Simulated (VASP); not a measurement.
Level of theory: PBE GGA, VASP's PBE PAW potentials (set 64) (plane waves; VASP).

Gaps are without spin-orbit coupling.

### Question
Order these relaxed crystals by band gap, smallest first: RbCl, Fm-3m (225); Li2S, Fm-3m (225); K2S, Fm-3m (225); GaN, F-43m (216).

### Answer
GaN, F-43m (216) (1.54 eV), K2S, Fm-3m (225) (2.32 eV), Li2S, Fm-3m (225) (3.39 eV), RbCl, Fm-3m (225) (4.82 eV)
